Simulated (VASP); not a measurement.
# EuCd (Cmmm) in VASP: single point with PBEsol

Aim: the single point of EuCd with PBEsol.

Everything below comes from runs of VASP 6.6.1. Logs are shortened: lines on timing, memory, paths and dates and some standing lists are left out, and cuts for length are marked.

**1. The cell of the first run**

It takes space group Cmmm (No. 65, orthorhombic). The conventional cell has a = 5.367 Å, b = 5.475 Å, c = 3.833 Å, α = 90.00°, β = 90.00°, γ = 90.00°. Eu (site symmetry mmm) has 8 Cd at 3.30 to 3.34 Å and 6 Eu at 3.83 Å within 4.3 Å. Within 4.3 Å of Cd (site symmetry mmm) lie 8 Eu at 3.30 to 3.34 Å and 6 Cd at 3.83 Å.

**2. Single point, PBEsol, collinear spin, ferromagnetic start**

Contents of INCAR:

```
ALGO = Normal ; EDIFF = 1E-6
ENCUT = 520 ; GGA = PS
ISIF = 2 ; ISMEAR = 0
ISPIN = 2 ; LASPH = True
LCHARG = False ; LMAXMIX = 6
LORBIT = 11 ; LREAL = False
LWAVE = False ; MAGMOM = 7.51 0
NBANDS = 26 ; NELM = 150
PREC = Accurate ; SIGMA = 0.05
```

Contents of KPOINTS:

```
k-points
0
Gamma
  8 8 8
```

Contents of POSCAR:

```
EuCd
1.0
    3.8332239365      0.0000000000      0.0383322394
    0.0000000000      3.8332239365      0.0000000000
    0.0383322394      0.0000000000      3.8332239365
Eu Cd
1 1
Direct
    0.0000000000      0.0000000000      0.0000000000
    0.5000000000      0.5000000000      0.5000000000
```

Potentials or basis: VASP PAW PBE potentials, release 64 (Eu, Cd).

Launch:

```sh
$ cat potpaw_PBE.64/Eu/POTCAR potpaw_PBE.64/Cd/POTCAR > POTCAR
$ mpirun -np 1 vasp_std > vasp.out
```

OUTCAR:

```text
EDIFF = 1E-6
   ENCUT = 520
   GGA = PS
   ISIF = 2
   ISMEAR = 0
   ISPIN = 2
   LASPH = True
   LORBIT = 11
   LREAL = False
   NELM = 150
   PREC = Accurate

 ion  position               nearest neighbor table
   1  0.000  0.000  0.000-   2 3.30   2 3.30   2 3.30   2 3.30   2 3.34   2 3.34   2 3.34   2 3.34

   2  0.500  0.500  0.500-   1 3.30   1 3.30   1 3.30   1 3.30   1 3.34   1 3.34   1 3.34   1 3.34

  LATTYP: Found a base centered orthorhombic cell.
 ALAT       =     5.3667873058
 B/A-ratio  =     1.0202020202
 C/A-ratio  =     0.7142492739

  Lattice vectors:

 A1 = (  -3.8332239365,   0.0000000000,  -0.0383322394)
 A2 = (   0.0383322394,   0.0000000000,   3.8332239365)
 A3 = (   0.0000000000,   3.8332239365,   0.0000000000)

Analysis of symmetry for initial positions (statically):
=====================================================================
 Subroutine PRICEL returns:
 Original cell was already a primitive cell.

 Routine SETGRP: Setting up the symmetry group for a
 base centered orthorhombic supercell.

 Subroutine GETGRP returns: Found  8 space group operations
 (whereof  8 operations were pure point group operations)
 out of a pool of  8 trial point group operations.

The static configuration has the point symmetry D_2h.

Analysis of symmetry for dynamics (positions and initial velocities):
=====================================================================
 Subroutine PRICEL returns:
 Original cell was already a primitive cell.

 Routine SETGRP: Setting up the symmetry group for a
 base centered orthorhombic supercell.

 Subroutine GETGRP returns: Found  8 space group operations
 (whereof  8 operations were pure point group operations)
 out of a pool of  8 trial point group operations.

The dynamic configuration has the point symmetry D_2h.

Analysis of structural, dynamic, and magnetic symmetry:
=====================================================================
 Subroutine PRICEL returns:
 Original cell was already a primitive cell.

 Routine SETGRP: Setting up the symmetry group for a
 base centered orthorhombic supercell.

 Subroutine GETGRP returns: Found  8 space group operations
 (whereof  8 operations were pure point group operations)
 out of a pool of  8 trial point group operations.

The overall configuration has the point symmetry D_2h.

 Subroutine INISYM returns: Found  8 space group operations
 (whereof  8 operations are pure point group operations),
 and found     1 'primitive' translations

----------------------------------------------------------------------------------------

                                     Primitive cell

  volume of cell :      56.3182

  direct lattice vectors                    reciprocal lattice vectors
     3.833223937  0.000000000  0.038332239     0.260903101  0.000000000 -0.002609031
     0.000000000  3.833223937  0.000000000     0.000000000  0.260877010  0.000000000
     0.038332239  0.000000000  3.833223937    -0.002609031  0.000000000  0.260903101

  length of vectors
     3.833415593  3.833223937  3.833415593     0.260916145  0.260877010  0.260916145

  position of ions in fractional coordinates (direct lattice)
     0.000000000  0.000000000  0.000000000
     0.500000000  0.500000000  0.500000000

  ion indices of the primitive-cell ions
   primitive index   ion index
                 1           1
                 2           2

----------------------------------------------------------------------------------------

 KPOINTS: k-points

Automatic generation of k-mesh.
 Grid dimensions read from file:
 generate k-points for:    8    8    8

 Generating k-lattice:

  Cartesian coordinates                     Fractional coordinates (reciprocal lattice)
     0.032612888  0.000000000 -0.000326129     0.125000000  0.000000000  0.000000000
     0.000000000  0.032609626  0.000000000     0.000000000  0.125000000  0.000000000
    -0.000326129  0.000000000  0.032612888     0.000000000  0.000000000  0.125000000

  Length of vectors
     0.032614518  0.032609626  0.032614518

  Shift w.r.t. Gamma in fractional coordinates (k-lattice)
     0.000000000  0.000000000  0.000000000

 Subroutine IBZKPT returns following result:
 ===========================================

 Found    105 irreducible k-points:

 Following reciprocal coordinates:
            Coordinates               Weight
  0.000000  0.000000  0.000000      1.000000
  0.125000  0.000000  0.000000      4.000000
  0.250000  0.000000  0.000000      4.000000
  0.375000  0.000000  0.000000      4.000000
  0.500000  0.000000  0.000000      2.000000
  0.000000  0.125000  0.000000      2.000000
[... 16 lines left out ...]
  0.250000  0.500000  0.000000      4.000000
  0.375000  0.500000  0.000000      4.000000
 [... further k-points ...]
   k-points           NKPTS =    105   k-points in BZ     NKDIM =    105   number of bands    NBANDS=     26
   number of dos      NEDOS =    301   number of ions     NIONS =      2
   total plane-waves  NPLWV =  27000
   dimension x,y,z NGX =    30 NGY =   30 NGZ =   30
   dimension x,y,z NGXF=    60 NGYF=   60 NGZF=   60
   ions per type =               1   1
   NGX,Y,Z   is equivalent  to a cutoff of  13.01, 13.01, 13.01 a.u.
   NGXF,Y,Z  is equivalent  to a cutoff of  26.02, 26.02, 26.02 a.u.
 SYSTEM =  unknown system
   PREC   = accura    normal or accurate (medium, high low for compatibility)
   ISTART =      0    job   : 0-new  1-cont  2-samecut
   ICHARG =      2    charge: 1-file 2-atom 10-const
   ISPIN  =      2    spin polarized calculation?
   LNONCOLLINEAR =      F non collinear calculations
   LSORBIT =      F    spin-orbit coupling
   LASPH  =      T    aspherical Exc in radial PAW
   ENCUT  =  520.0 eV  38.22 Ry    6.18 a.u.   7.13  7.13  7.13*2*pi/ulx,y,z
   NELM   =    150;   NELMIN=  2; NELMDL= -5     # of ELM steps
   EDIFF  = 0.1E-05   stopping-criterion for ELM
   LREAL  =      F    real-space projection
   EDIFFG = 0.1E-04   stopping-criterion for IOM
   NSW    =      0    number of steps for IOM
   IBRION =     -1    ionic relax: 0-MD 1-quasi-New 2-CG
   NFREE  =      0    steps in history (QN), initial steepest desc. (CG)
   ISIF   =      2    stress and relaxation
   ISYM   =      2    0-nonsym 1-usesym 2-fastsym
   POTIM  = 0.5000    time-step for ionic-motion
   TEBEG  =    0.0;   TEEND  =   0.0 temperature during run
   PSTRESS=    0.0 pullay stress
   NELECT =      29.0000    total number of electrons
   NUPDOWN=      -1.0000    fix difference up-down
   EMIN   =  10.00;   EMAX   =-10.00  energy-range for DOS
   EFERMI =   0.00;   METHOD = LEGACY
   ISMEAR =     0;   SIGMA  =   0.05  broadening in eV -4-tet -1-fermi 0-gaus
   EFERMI_NEDOS =   21; number of points for ismear=-14 and -15
   IALGO  =     38    algorithm
   IMIX   =      4    mixing-type and parameters
     AMIX     =   0.40;   BMIX     =  1.00
     AMIX_MAG =   1.60;   BMIX_MAG =  1.00
  volume/ion in A,a.u.               =      28.16       190.03
  Fermi-wavevector in a.u.,A,eV,Ry     =   1.312173  2.479648 23.426486  1.721798
  Thomas-Fermi vector in A             =   2.442584
   LORBIT       =     11    0 simple, 1 ext, 2 COOP (PROOUT), +10 PAW based schemes
   GGA     = PS    functional components
   LHFCALC =     F    Hartree Fock is set to
   AEXX    =    0.0000 exact exchange contribution
   IVDW    =     0    specifies the selected vdW correction
   LEPSILON=     F    determine dielectric tensor
   LRPA    =     F    only Hartree local field effects (RPA)
 spin polarized calculation
 Gauss-broadening in eV      SIGMA  =   0.05
  energy-cutoff  :      520.00
  volume of cell :       56.32
 maximum number of plane-waves:      1532
 NGX is ok and might be reduce to    30
   NGX = 15   NGY = 15   NGZ = 15

 number of electron      28.9999996 magnetization       7.1319258

 Free energy of the ion-electron system (eV)
  ---------------------------------------------------
  ext. energy  EPLUGINS =         0.00000000
  ---------------------------------------------------
  free energy    TOTEN  =       -13.63323199 eV

  energy without entropy =      -13.63125050  energy(sigma->0) =      -13.63224124

 E-fermi :   2.6390     XC(G=0): -10.3244

 val. band max:        2.6352377842   @ k =   0.2500   0.5000   0.2500
 cond. band min:       2.6395279270   @ k =   0.5000   0.1250   0.5000
 fundamental gap:      0.0042901428
 Fermi energy:         2.6389740814

 spin component 1

 k-point     1 :       0.0000    0.0000    0.0000
  band No.  band energies     occupation
      1     -38.8021      1.00000
      2     -17.4605      1.00000
      3     -17.4548      1.00000
      4     -17.4487      1.00000
      5      -6.1539      1.00000
      6      -6.1526      1.00000
[... 18 lines left out ...]
     25       7.1969      0.00000
     26      10.6263      0.00000
[... 644 lines left out ...]
      4     -17.4034      1.00000
      5      -6.1331      1.00000
      6      -6.0365      1.00000
[... 18 lines left out ...]
     25       9.3477      0.00000
     26      10.2080      0.00000

 [... further k-points ...]

 spin component 2

 k-point     1 :       0.0000    0.0000    0.0000
  band No.  band energies     occupation
      1     -35.7448      1.00000
      2     -15.1973      1.00000
      3     -15.1897      1.00000
      4     -15.1822      1.00000
      5      -6.1284      1.00000
      6      -6.1274      1.00000
[... 18 lines left out ...]
     25       8.3604      0.00000
     26      11.2739      0.00000
[... 644 lines left out ...]
      4     -15.1229      1.00000
      5      -6.1009      1.00000
      6      -6.0146      1.00000
[... 18 lines left out ...]
     25      10.4545      0.00000
     26      10.7920      0.00000

 [... further k-points ...]

------------------------ aborting loop because EDIFF is reached ----------------------------------------

  FORCE on cell =-STRESS in cart. coord.  units (eV):
  Direction    XX          YY          ZZ          XY          YZ          ZX
  --------------------------------------------------------------------------------------
  -------------------------------------------------------------------------------------
  Total       -0.0175119     -0.0198288     -0.0175119      0.0000000      0.0000000     -0.2320553
  in kB       -0.4981909     -0.5641031     -0.4981909      0.0000000      0.0000000     -6.6016556
  external PRESSURE =      -0.5201616 kB  Pullay stress =       0.0000000 kB

 VOLUME and BASIS-vectors are now :
 -----------------------------------------------------------------------------
  energy-cutoff  :      520.00
  volume of cell :       56.32
      direct lattice vectors                 reciprocal lattice vectors
     3.833223937  0.000000000  0.038332239     0.260903101  0.000000000 -0.002609031
     0.000000000  3.833223937  0.000000000     0.000000000  0.260877010  0.000000000
     0.038332239  0.000000000  3.833223937    -0.002609031  0.000000000  0.260903101

 POSITION                                       TOTAL-FORCE (eV/Angst)
 -----------------------------------------------------------------------------------
      0.00000      0.00000      0.00000        -0.000000      0.000000      0.000000
      1.93578      1.91661      1.93578         0.000000      0.000000      0.000000
 -----------------------------------------------------------------------------------
    total drift:                                0.000000      0.000000      0.000000

  FREE ENERGIE OF THE ION-ELECTRON SYSTEM (eV)
  ---------------------------------------------------
  free  energy   TOTEN  =       -13.6332319898 eV

  energy  without entropy=      -13.6312504961  energy(sigma->0) =      -13.63224124

 total charge

# of ion       s       p       d       f       tot
--------------------------------------------------
    1        2.062   5.699   0.347   6.610  14.717
    2        0.627   0.300   9.440   0.000  10.367
--------------------------------------------------
tot          2.688   5.999   9.787   6.610  25.083

 magnetization (x)

# of ion       s       p       d       f       tot
--------------------------------------------------
    1       -0.002  -0.089   0.098   6.596   6.603
    2       -0.011   0.030   0.005   0.000   0.023
--------------------------------------------------
tot         -0.013  -0.059   0.103   6.596   6.626
```

It took 3.1 min on 1 thread of AMD EPYC 9R45 (Zen 5), shared host; peak memory 0.36 GiB.

What came out:

```
Free energy                                           : -13.6332 eV
Pressure                                              : -0.1 GPa
Net moment                                            : 7.13 μB per cell
Site moments                                          : Eu +6.60; Cd +0.02 μB
Valence electrons inside the program's atomic spheres : Eu 14.72; Cd 10.37
```

Levels at points of the mesh, in eV from the Fermi level:
Spin up:
| k point | band 14 | band 15 | band 16 | band 17 | band 18 | band 19 | band 20 | band 21 | band 22 | band 23 |
| --- | --- | --- | --- | --- | --- | --- | --- | --- | --- | --- |
| (0.00, 0.00, 0.00) | -0.35 | -0.35 | -0.35 | -0.31 | 0.28 | 0.28 | 4.47 | 4.47 | 4.50 | 4.55 |
| (0.50, 0.00, 0.00) | -0.33 | -0.33 | -0.31 | -0.25 | -0.25 | 0.54 | 1.47 | 1.48 | 4.48 | 5.64 |
| (0.00, 0.50, 0.00) | -0.33 | -0.32 | -0.31 | -0.25 | -0.25 | 0.55 | 1.40 | 1.55 | 4.47 | 5.64 |
| (0.50, 0.50, 0.00) | -0.38 | -0.38 | -0.25 | -0.25 | 0.25 | 0.25 | 0.34 | 3.05 | 3.06 | 5.79 |
| (0.50, 0.00, 0.50) | -0.38 | -0.38 | -0.25 | -0.25 | 0.19 | 0.32 | 0.34 | 3.03 | 3.08 | 5.79 |
| (0.50, 0.50, 0.50) | -0.37 | -0.37 | -0.37 | -0.27 | -0.27 | -0.26 | 0.56 | 5.04 | 5.16 | 5.27 |
Spin down:
```csv
k point,band 9,band 10,band 11,band 12,band 13,band 14
"(0.00, 0.00, 0.00)",-8.53,-6.22,1.10,1.10,3.63,3.64
"(0.50, 0.00, 0.00)",-8.51,-3.42,-2.66,1.43,2.15,2.17
"(0.00, 0.50, 0.00)",-8.51,-3.43,-2.66,1.44,2.08,2.23
"(0.50, 0.50, 0.00)",-8.37,-3.38,0.33,0.33,1.15,3.98
"(0.50, 0.00, 0.50)",-8.37,-3.38,0.25,0.42,1.15,3.96
"(0.50, 0.50, 0.50)",-8.36,-1.22,-1.19,-1.15,-0.58,4.15
```

Caveat: the PAW data sets were made with another functional, which shifts forces and pressure a little; spin-orbit coupling is left out, which moves the levels of the heavy elements; semilocal functionals describe open f shells poorly, which spoils levels, moments and volumes.
